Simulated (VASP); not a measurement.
Given:

```
Be2C
1.0
    0.00000     2.16453     2.16453
    2.16453     0.00000     2.16453
    2.16453     2.16453     0.00000
Be C
2 1
Direct
  0.20380   0.20380   0.29620
  0.75000   0.75000   0.75000
  0.00000   0.00000   0.00000
```

All values below come from PBE GGA, VASP's PBE PAW potentials (set 64) (plane waves; VASP). Run with 600 eV cut-off, 8×8×8 Γ-centred mesh, Gaussian smearing of 0.050 eV, potentials Be C.

Q: What does the run give for the energy per atom (σ→0), pressure, largest force, band gap (on the k-mesh) with the smallest direct gap where there is one?

A: 
- band gap (on the k-mesh) = 0.66 eV
- smallest direct gap (on the k-mesh) = 3.62 eV
- energy per atom (σ→0) = -5.746 eV/atom
- pressure = 3.61 GPa
- largest force = 2.223 eV/Å

Only differences to runs with the same potentials and settings are physical.

The compound is Be2C in the antifluorite structure. This cell was strained or had an atom moved on purpose.
